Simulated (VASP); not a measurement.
Data:

```xyz
4
Lattice="0.0000 2.9565 2.9565 2.9565 0.0000 2.9565 2.9565 2.9565 0.0000" Properties=species:S:1:pos:R:3 pbc="T T T"
Fe     4.4347     4.4347     4.4347
Fe     1.4782     1.4782     1.4782
Fe     0.0000     0.0000     0.0000
Rh     2.9565     2.9565     2.9565
```

Computed with PBEsol GGA, VASP's PBE PAW potentials (set 64) (plane waves; VASP 6.6.1). Numerical set-up: 300 eV cut-off, 8×8×8 Γ-centred mesh, Gaussian smearing of 0.27 eV, potentials Fe Rh_pv.

At this cut-off the stress carries a Pulay error, which pulls relaxed volumes low. Energy and stress use the plane-wave basis of the starting cell. The run has a spin-polarised start.

The ions, cell shape and volume are relaxed. Which structure does the run end with?

```xyz
4
Lattice="0.0000 2.8922 2.8922 2.8922 0.0000 2.8922 2.8922 2.8922 0.0000" Properties=species:S:1:pos:R:3 pbc="T T T"
Fe     4.3384     4.3384     4.3384
Fe     1.4461     1.4461     1.4461
Fe     5.7845     2.8922     2.8922
Rh     2.8922     2.8922     2.8922
```
Space group Fm-3m (225), at a tolerance of 0.03 Å. The cell ends with 8.87 μB, on the sites 2.74 2.74 2.48 0.86 μB.

How do energy and volume change from the first to the last step?

The energy (σ→0) changes by -29.1 meV/atom and the volume by -6.4 %, in 4 ionic steps.

The structure comes from a computed database's Fe3Rh entry, with the cell scaled before the run, so the changes in energy and volume depend on that scaling too; how it stands against other phases isn't given here. This run relaxes it. Symmetry was kept, so distortions that lower it aren't found. The run is one of a series of settings (EDIFFG = -0.01, IBRION = 2, ISIF = 3, NSW = 50 against the base run), some of them coarse on purpose.
